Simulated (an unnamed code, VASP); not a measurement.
MoSeS in VASP and in the unnamed code

File INCAR:

```
PREC = Accurate
ENCUT = 520
EDIFF = 1E-7
ISMEAR = 0
SIGMA = 0.04
LREAL = F
LASPH = T
NELM = 100
ALGO = Normal
ISIF = 2
LWAVE = F
LCHARG = F
LDIPOL = T
IDIPOL = 3
DIPOL = 0.5 0.5 0.618
GGA = PS
IVDW = 12
NBANDS = 20
```

Contents of KPOINTS:

```
Automatic mesh
0
Gamma
  12 12 1
```

POSCAR

```
MoSeS
1.0
    3.1496203250      0.0000000000      0.0000000000
   -1.5748101625      2.7276512137      0.0000000000
    0.0000000000      0.0000000000     24.5400000000
S Mo Se
1 1 1
Direct
    0.3333333333      0.6666666667      0.5528631075
    0.0000000000      0.0000000000      0.6154077183
    0.3333333333      0.6666666667      0.6852461762
```

Input for the unnamed code:

```yaml
crystal:
  lattice:
    - [3.149620325, 0.0, 0.0]
    - [-1.5748101625, 2.7276512137, 0.0]
    - [0.0, 0.0, 24.54]
  atoms:
    - { symbol: S, position: [0.3333333333, 0.6666666667, 0.5528631075] }
    - { symbol: Mo, position: [0.0, 0.0, 0.6154077183] }
    - { symbol: Se, position: [0.3333333333, 0.6666666667, 0.6852461762] }
basis:
  ecutwfc: 420
kpoints:
  mp_grid: { grid: [12, 12, 1] }
hamiltonian:
  xc: pbesol
  dispersion: d3bj
scf:
  occupations: { method: gaussian, width: 0.04 }
  n_extra_bands: 7
  max_iter: 160
output:
  forces: true
  eigenvalues: true
efield:
  axis: 3
  dipole_correction: true
```

Alike in both runs: task single point; functional PBEsol; dispersion D3(BJ); k mesh 12 × 12 × 1; occupations gaussian, width 0.04 eV; no spin polarisation.

|  | VASP | unnamed code |
| --- | --- | --- |
| version | VASP 6.6.1 | unnamed code |
| potentials or method | VASP PAW PBE potentials, release 64 (S, Mo_sv, Se) | scalar-relativistic, plane waves, PAW |
| plane-wave cutoff (eV) | 520 | 420 |
| valence electrons in the cell | 26 | 36 |

|  | VASP | unnamed code | unnamed code less VASP |
| --- | --- | --- | --- |
| gap on the k mesh at the Fermi level (eV) | 1.69 | 1.68 | -0.003 |
| least direct gap on the mesh (eV) | 1.90 | 1.89 | -0.003 |
| rms of the force components (eV/Å) | 0.042 | 0.043 | +0.0006 |

Atom by atom the forces differ by 0.022 eV/Å (rms over components). With one functional, cell and mesh, what is left measures potentials, basis and numerics. The two sets of potentials don't hold the same shells in valence.

Caveats: the PAW data sets were made with another functional, which shifts forces and pressure a little (VASP).

How long it took:

|  | VASP | unnamed code |
| --- | --- | --- |
| wall time | not given | 3.1 s |
| run on | 1 core | 2 threads |
| processor | Intel Xeon 6975P-C (Granite Rapids) | AMD EPYC 9R45 (Zen 5) |
| launch command | `mpirun -np 1 vasp_std > vasp.out` | `dft run input.yaml --threads 2 --pin off --max-ram 5120MiB --backend cpu --events-out ev --progress --plain --runs-dir out` |

Each time is that of a single run on a host shared with other jobs, which can slow it. A run may also have computed things that aren't shown. The unnamed code was a development build.
